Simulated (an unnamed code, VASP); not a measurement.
## NiTe2 (1T-NiTe2 bilayer, AA) in two plane-wave programs

Aim: how closely do two programs agree when they are given the same cell, functional and k mesh? The structure shown is the start of the unnamed-code relaxation below; VASP solves that cell, so the two are compared at the walk's first step.

Method: plane waves, with VASP 6.6.1 beside it; PBE with D3(BJ), in the unnamed code.

## Step 1: The structure

The cell holds 6 atoms: 4 Te and 2 Ni. Its edges and angles: a = 3.780 Å, b = 3.780 Å, c = 47.608 Å, α = 90.0°, β = 90.0°, γ = 120.0°. Vacuum lies along c.

## Step 2: unnamed code: relaxation, PBE with D3(BJ)

The unnamed code runs on its default PAW (the set named soft_2) files.

The two programs are compared at the cell with which this relaxation starts, whose forces are those of its first step.

input.yaml

```yaml
crystal:
  lattice:
    - [3.78, 0.0, 0.0]
    - [-1.89, 3.2735760263, 0.0]
    - [0.0, 0.0, 47.6079233207]
  atoms:
    - { symbol: Te, position: [0.6666666667, 0.3333333333, 0.4127464218] }
    - { symbol: Ni, position: [0.0, 0.0, 0.4390441627] }
    - { symbol: Te, position: [0.3333333333, 0.6666666667, 0.4653419035] }
    - { symbol: Te, position: [0.6666666667, 0.3333333333, 0.5346580965] }
    - { symbol: Ni, position: [0.0, 0.0, 0.5609558373] }
    - { symbol: Te, position: [0.3333333333, 0.6666666667, 0.5872535782] }
  periodic: [true, true, false]
kpoints:
  mp_grid: { grid: [12, 12, 1] }
hamiltonian:
  xc: pbe
  dispersion: d3bj
scf:
  occupations: { method: fermi_dirac, width: 0.05 }
  convergence: { dr2_threshold: 1.0e-09 }
relax:
  f_tol: 0.004
  max_steps: 90
  cell: {}
output:
  write_potential: true
  write_density: true
  volumetric_format: npy
```

Started as:

```bash
> dft run input.yaml --threads 4 --pin off --max-ram 6144MiB --backend cpu --events-out ev --progress --plain --runs-dir out
```

Numbers of over 12 decimals in the logs are rounded to 6 here.

What it wrote:

```text
Warning: relax.cell: scf.convergence.dr2_threshold = 1e-9 eV is looser than the 1.79008263972e-10 eV advised for a relaxation that steers and ends on the stress (1e-10 eV for each atom of the cell: 6, times the square of relax.cell.stress_2d_tol = 0.05 N/m over 18.3 Å (the atoms' height at the walk's start and 5 Å past either face), 2.731e-2 GPa, over a crystal's default 0.05). What an SCF threshold leaves in a stress goes as its square root, and in the free energy as the threshold itself, and one threshold admits the most on a small cell: [figures from the program's tests cut] Set scf.convergence.dr2_threshold to 1.79008263972e-10 eV or tighter. [rest of the remark cut]
Engine: dft, aarch64-unknown-linux-gnu
Pseudopotentials: kind: paw
Pseudopotential: Te, paw, valence charge 16, recommended cutoff 420 eV (normal), Te.paw
Pseudopotential: Ni, paw, valence charge 18, recommended cutoff 420 eV (normal), Ni.paw
Functional definition: PBE
  parameter kappa = 0.804
  parameter beta = 0.066725
  exchange = pbe_x(kappa = kappa, mu = beta*pi^2/3)
  correlation = pbe_c(beta = beta)
Crystal: 6 atoms, lattice volume = 589.106 Å³
Basis set: ecut = 420 eV, 11571 PW (Γ), exchange–correlation on 54×54×640 points (8 copies of the dense FFT grid, shifted against one another)
Bands: 60, of which v1, the nominal top of the filled ones, is band 50 counted from 1 (49 counted from 0)
Symmetry: 12 space group operations
Space group: P-3m1 (ITA 164), of the structure as read, at distance tolerance 8.4e-5 Å
k-points: 19 of 144
Non-local potential: Te, projectors of the file, l = 0: 2, l = 1: 2, l = 2: 2, l = 3: 2
Non-local potential: Ni, projectors of the file, l = 0: 3, l = 1: 2, l = 2: 3, l = 3: 1
PAW form: soft (Blöchl's): semilocal exchange-correlation on the pseudo side does not see the compensation charge
PAW one-centre angular grid: Te, 590 points (default); XC on 64 Gauss nodes
PAW one-centre angular grid: Ni, 590 points (default); XC on 64 Gauss nodes
Initial density: superposition of atomic densities (neutral atoms: chi_scale 0, normalization atom), corrected by the library's trained network
Initial wavefunctions: pseudopotential atomic-orbital guess
Functional: x = pbe(κ = 0.804, μ = 0.219515), c = pbe(β = 0.066725)
SCF iter   1: F=—  HF=-39602.431913 eV  |F-HF|=—  |Δ(HF+E_count)|=         —  Δρ=1.75e-3  dr2=2.22e-2  ethr=1.77e-3  ⟨swp⟩=16.8  Hψ=7210  notcnv=0  defer=20
preconditioner: auto → LDOS  [metal: Δε(μ)=0.027 eV  Ē_g=8.049 eV  σ=0.050 eV  W_gap=0.13  n_scr=96 (ndim 8)  ℏωp=10.1 eV  f_vac=0.744  D(μ)=3.82/eV (n_scr^D=16)  β→1.0]
SCF iter   2: F=—  HF=-39602.423078 eV  |F-HF|=—  |Δ(HF+E_count)|=   8.84e-3  Δρ=9.89e-4  dr2=4.00e-3  ethr=2.22e-5  ⟨swp⟩=4.3  Hψ=3143  notcnv=0  defer=35
SCF iter   3: F=—  HF=-39602.423463 eV  |F-HF|=—  |Δ(HF+E_count)|=   3.85e-4  Δρ=6.37e-4  dr2=1.96e-3  ethr=4.00e-6  ⟨swp⟩=3.2  Hψ=2082  notcnv=0  defer=35
SCF iter   4: F=—  HF=-39602.423322 eV  |F-HF|=—  |Δ(HF+E_count)|=   1.41e-4  Δρ=1.93e-4  dr2=3.12e-4  ethr=1.96e-6  ⟨swp⟩=2.0  Hψ=1406  notcnv=0  defer=35
SCF iter   5: F=—  HF=-39602.423288 eV  |F-HF|=—  |Δ(HF+E_count)|=   3.41e-5  Δρ=7.41e-5  dr2=3.39e-5  ethr=3.12e-7  ⟨swp⟩=2.2  Hψ=1745  notcnv=0  defer=35
SCF iter   6: F=—  HF=-39602.423281 eV  |F-HF|=—  |Δ(HF+E_count)|=   6.90e-6  Δρ=1.41e-5  dr2=1.57e-6  ethr=3.39e-8  ⟨swp⟩=3.0  Hψ=1776  notcnv=0  defer=35
SCF iter   7: F=—  HF=-39602.423332 eV  |F-HF|=—  |Δ(HF+E_count)|=   5.12e-5  Δρ=1.30e-5  dr2=7.38e-7  ethr=1.57e-9  ⟨swp⟩=3.0  Hψ=2291  notcnv=0  defer=35
SCF iter   8: F=—  HF=-39602.423332 eV  |F-HF|=—  |Δ(HF+E_count)|=   9.66e-8  Δρ=1.57e-6  dr2=2.43e-8  ethr=7.38e-10  ⟨swp⟩=2.7  Hψ=1840  notcnv=0  defer=35
SCF iter   9: F=—  HF=-39602.423333 eV  |F-HF|=—  |Δ(HF+E_count)|=   3.10e-7  Δρ=6.49e-7  dr2=2.02e-9  ethr=2.43e-11  ⟨swp⟩=3.2  Hψ=2389  notcnv=0  defer=35
SCF iter  10: F=-39602.423333 eV  HF=-39602.423333 eV  |F-HF|=5.28e-9  |Δ(HF+E_count)|=   1.26e-7  Δρ=3.83e-7  dr2=6.86e-10  ethr=1.00e-12  ⟨swp⟩=11.8  Hψ=8097  notcnv=0
SCF 1 converged in 10 iterations: F = -39602.423333 eV  dr2 = 6.86e-10
  greatest PAW one-centre occupation: 1.001 electrons in one spin orbital (limit 2), on the Ni atom at site 4 (counted from 0), in its partial waves of l = 1
[...]
iter 7 met the thresholds in force, and the SCF goes on: an eigenvalue changes by 2.57 meV, over its tolerance of 1.09 meV (output.eigenvalues, Limitations)
SCF iter   7: F=-39602.763012 eV  HF=-39602.763012 eV  |F-HF|=4.19e-8  |Δ(HF+E_count)|=   1.53e-8  Δρ=3.48e-7  dr2=4.94e-10  ethr=1.00e-12  ⟨swp⟩=9.6  Hψ=7784  notcnv=0
Mixer restart at iter 7: flushing history
SCF iter   8: F=-39602.763012 eV  HF=-39602.763012 eV  |F-HF|=6.11e-8  |Δ(HF+E_count)|=   4.68e-8  Δρ=3.58e-6  dr2=6.23e-8  ethr=1.00e-12  ⟨swp⟩=3.1  Hψ=2204  notcnv=0  κ⁻¹=1.0e0(r=1)
SCF iter   9: F=-39602.763012 eV  HF=-39602.763012 eV  |F-HF|=4.07e-10  |Δ(HF+E_count)|=   5.57e-9  Δρ=6.69e-8  dr2=1.98e-10  ethr=1.00e-12  ⟨swp⟩=11.4  Hψ=8196  notcnv=0
SCF 8 converged in 9 iterations: F = -39602.763012 eV  dr2 = 1.98e-10
relax step   8: F+E_penalty+E_count = -39602.76301186 eV  Δ(F+E_penalty+E_count) = -2.378e-4 eV  max|allowed force component| = 1.500e-3 eV/Å  Δτ_max = 0.0000 Å  P = +0.004 N/m  Ω = 593.760 Å³  fix = [c, alpha, beta]  reactions: c +0.000 N/m  stress off target by 3.97e-3 N/m on what of the cell is left free  SCF on the basis re-selected at this cell (its energy is not comparable with the rows above)  (9 SCF iters)
basis re-selected at this cell: Δ(F+E_penalty+E_count) = -2.378e-4 eV, ΔP = -0.002 N/m vs the last step (what re-selecting the basis moved, of the pressure what is left beyond the Pulay correction that the steps carried, after the strain that the cell walked since its last selection, with what the two solves' SCF thresholds leave and, on support functions, any second-order correction that the steps lacked; it is no m [...]
WARN: The output density's exchange-correlation potential varies sharply where the density is thin. Do not read a vacuum level from v_tot or v_xc, or from such a field of the output density. On a cell that repeats whose density bears no net charge and no dipole along the vacuum's axis use v_es (v_loc + v_h of the components); under efield.dipole_correction with no amplitude use v_es + v_field, which holds any externa [...]
SCF converged after 9 iterations
an eigenvalue changed by more than its tolerance at an iteration that met the thresholds in force, so the SCF went on 2 times, its first undamped step at iteration 7: the last check found none over its tolerance
Free energy (F): -39602.763012 eV
Harris-Foulkes:  -39602.763012 eV  (|F-HF|=4.07e-10)
Internal energy: -39602.729149 eV  (E = F + TS)
E sigma→0 (E₀):  -39602.746080 eV
Entropy (-TS):   -0.033863 eV (-5.644 meV/atom)
Fermi energy:    -4.546603 eV
--- Per-component energies (eV) ---
  E_band       = -3321.054187
  E_kinetic    = 1292.499723
  E_local      = -638600.989889  (includes V_loc(G=0)·N_el)
  E_nonlocal   = 33.450286
  E_hartree    = 318584.802585
  E_xc         = -668.023875
  E_vxc        = -637.045746  (∫ρ·V_xc dr)
  E_paw        = -21913.426022  (= ΣΔE_a)
  E_vpaw       = -2578.580930  (= ΣTr[D̂ρ^β])
  E_aug_tail   = 0.000178  (compensation charges beyond the density's cutoff)
  E_ewald      = 301671.388916
  E_disp       = -2.431050  (pairwise vdW)
  E_smearing   = -0.033863  (= −TS)
  E_closure    = 0.000000  (closes the sum)
  Σ components = -39602.763012   (vs F -39602.763012, Δ=0.00e0)
--- Forces (eV/Å), atoms counted from 1 ---
  atom   1  Te    -0.00000000    -0.00000000    -0.00006068
  atom   2  Ni     0.00000000    -0.00000000    -0.00107470
  atom   3  Te     0.00000000     0.00000000     0.00150033
  atom   4  Te     0.00000000    -0.00000000    -0.00150033
  atom   5  Ni     0.00000000     0.00000000     0.00107470
  atom   6  Te     0.00000000     0.00000000     0.00006068
  max |Σ_I F_I| component: 9.49e-20 eV/Å
--- 2D stress c σ (N/m, compression-positive) ---
        0.003972       0.000000       0.000000
       -0.000000       0.003972       0.000000
        0.000000       0.000000       0.000000
  P = ½ c Tr σ = 0.0040 N/m
--- Band table (eV; the first three rows and the last of 19) ---
  k-point 0: bands = [... 46 lower, -4.5168, -4.1264, -4.1264, -3.3501, -3.1850, -3.1850, -2.8284, -2.8284, ... 6 higher]
  k-point 1: bands = [... 46 lower, -4.7206, -4.6442, -4.2880, -3.7011, -3.2635, -3.2289, -3.0619, -2.7941, ... 6 higher]
  k-point 2: bands = [... 46 lower, -5.1656, -5.0830, -4.7137, -4.6455, -3.9927, -3.3453, -2.9559, -2.7481, ... 6 higher]
  k-point 18: bands = [... 46 lower, -6.3098, -6.3098, -6.0859, -6.0859, -4.6364, -4.6364, -3.2414, -3.2414, ... 6 higher]
  the weakly bound empty levels are not read free of the cell's end (no_gap_told)
--- Relaxed structure (7 steps of the walk, 7 accepted, 1 SCFs on fresh bases) ---
  F+E_penalty+E_count = -39602.76301186 eV   max|allowed force component| = 1.500e-3 eV/Å   (the final SCF, on the basis selected at the relaxed cell)
  cell:  # Å, volume = 593.7600 Å³
    - [3.794902, 0, 0]
    - [-1.897451, 3.286481, 0]
    - [0, 0, 47.6079233207]
  atoms:
    - { symbol: Te, position: [0.666667, 0.333333, 0.416928] }
    - { symbol: Ni, position: [0, 0, 0.445549] }
    - { symbol: Te, position: [0.333333, 0.666667, 0.473093] }
    - { symbol: Te, position: [0.666667, 0.333333, 0.526907] }
    - { symbol: Ni, position: [0, 0, 0.554451] }
    - { symbol: Te, position: [0.333333, 0.666667, 0.583072] }
```

Wall time 98 s (4 threads of Arm Neoverse V1, shared host); peak memory 1.5 GiB.

The column dr2 measures how far the density is from self-consistency, as an energy; F and HF (Harris–Foulkes) agree once it is small.

## Step 3: VASP: single point, PBE with D3(BJ), start cell

The same cell, functional, mesh and smearing now go to VASP, with its own data sets.

Lines of VASP's logs that name or quote its potential files are left out.

INCAR

```
SYSTEM = NiTe2
PREC = Accurate
ENCUT = 520
EDIFF = 1E-06
NELM = 120
ISMEAR = -1
SIGMA = 0.05
LREAL = .FALSE.
ALGO = Normal
GGA = PE
IVDW = 12
NBANDS = 28
LASPH = .TRUE.
LORBIT = 11
LWAVE = .FALSE.
LCHARG = .FALSE.
ISIF = 2
LDIPOL = .TRUE.
IDIPOL = 3
DIPOL = 0.5 0.5 0.5
LVHAR = .TRUE.
GGA_COMPAT = .FALSE.
NELMDL = -8
KPAR = 2
```

POSCAR

```
NiTe2
1.0
    3.7800000000      0.0000000000      0.0000000000
   -1.8900000000      3.2735760000      0.0000000000
    0.0000000000      0.0000000000     47.6079230000
Te Ni
4 2
Direct
    0.6666666667      0.3333333333      0.4127464246
    0.3333333333      0.6666666667      0.4653419138
    0.6666666667      0.3333333333      0.5346581072
    0.3333333333      0.6666666667      0.5872535754
    0.0000000000      0.0000000000      0.4390441692
    0.0000000000      0.0000000000      0.5609558308
```

KPOINTS

```
Automatic mesh
0
Gamma
12 12 1
0 0 0
```

The projector-augmented-wave data sets are Te and Ni (PBE family, release 64).

Started as:

```bash
> mpirun -np 2 vasp_std
```

What it wrote:

```text
[banner, memory and clock lines left out]
running    2 mpi-ranks, on    1 nodes
 distrk:  each k-point on    1 cores,    2 groups
 distr:  one band on    1 cores,    1 groups

 POSCAR found type information on POSCAR TeNi
 POSCAR found :  2 types and       6 ions
 LDA part: xc-table for (Slater+PW92), standard interpolation
 POSCAR, INCAR and KPOINTS ok, starting setup
 FFT: planning ... GRIDC
 FFT: planning ... GRID_SOFT
 FFT: planning ... GRID
 WAVECAR not read
 entering main loop
       N       E                     dE             d eps       ncg     rms          rms(c)
DAV:   1     0.302243943500E+03    0.30224E+03   -0.14182E+04  1064   0.114E+03
DAV:   2     0.740807071890E+01   -0.29484E+03   -0.28604E+03  1444   0.255E+02
DAV:   3    -0.251487704149E+02   -0.32557E+02   -0.31967E+02  1304   0.952E+01
DAV:   4    -0.264991740938E+02   -0.13504E+01   -0.13336E+01  1368   0.203E+01
DAV:   5    -0.265315700660E+02   -0.32396E-01   -0.32322E-01  1428   0.331E+00
DAV:   6    -0.265326088649E+02   -0.10388E-02   -0.10388E-02  1428   0.533E-01
DAV:   7    -0.265326518638E+02   -0.42999E-04   -0.42998E-04  1508   0.101E-01
DAV:   8    -0.265326538939E+02   -0.20301E-05   -0.20300E-05  1324   0.178E-02    0.206E+01
DAV:   9    -0.344614672311E+02   -0.79288E+01   -0.81879E+01  1236   0.152E+02    0.329E+01
DAV:  10    -0.256631620525E+02    0.87983E+01   -0.14951E+01  1320   0.761E+01    0.124E+01
DAV:  11    -0.253194585621E+02    0.34370E+00   -0.16006E+01  1512   0.722E+01    0.121E+01
DAV:  12    -0.243790636840E+02    0.94039E+00   -0.46929E+00  1412   0.310E+01    0.380E+00
DAV:  13    -0.243871549314E+02   -0.80912E-02   -0.37648E-01  1592   0.624E+00    0.330E+00
DAV:  14    -0.243739054630E+02    0.13249E-01   -0.50711E-02  1384   0.350E+00    0.201E+00
[...]
DAV:  23    -0.243710986713E+02   -0.40727E-04   -0.50235E-06  1104   0.256E-02    0.132E-02
DAV:  24    -0.243711229471E+02   -0.24276E-04   -0.12073E-06   912   0.116E-02    0.303E-03
DAV:  25    -0.243711377072E+02   -0.14760E-04   -0.11372E-06   840   0.448E-03    0.174E-03
DAV:  26    -0.243711473457E+02   -0.96384E-05   -0.28478E-07   820   0.263E-03    0.230E-03
DAV:  27    -0.243711506364E+02   -0.32907E-05   -0.82665E-08   740   0.142E-03    0.133E-03
DAV:  28    -0.243711523991E+02   -0.17628E-05   -0.20965E-08   660   0.712E-04    0.802E-04
DAV:  29    -0.243711535457E+02   -0.11465E-05   -0.21350E-08   688   0.108E-03    0.246E-04
DAV:  30    -0.243711540151E+02   -0.46941E-06   -0.52526E-09   648   0.578E-04
   1 F= -.26682006E+02 E0= -.26667118E+02  d E =-.297758E-01
```

(Continued in part 2 of 2.)

[Lines on the potential files, build, host, timing and source positions are cut from VASP's logs without a mark.]

[Logs are printed without paths, hosts, clocks, repeated set-up lines and the standing remarks that a program may print on its own settings, such as how far it seeks lower states.]

[Hosts, paths, dates, database ids (printed as entryN), source tags and the programs' standing remarks are cut or masked in the printed files.]

[VASP runs that did not converge can be left out without a line of their own.]
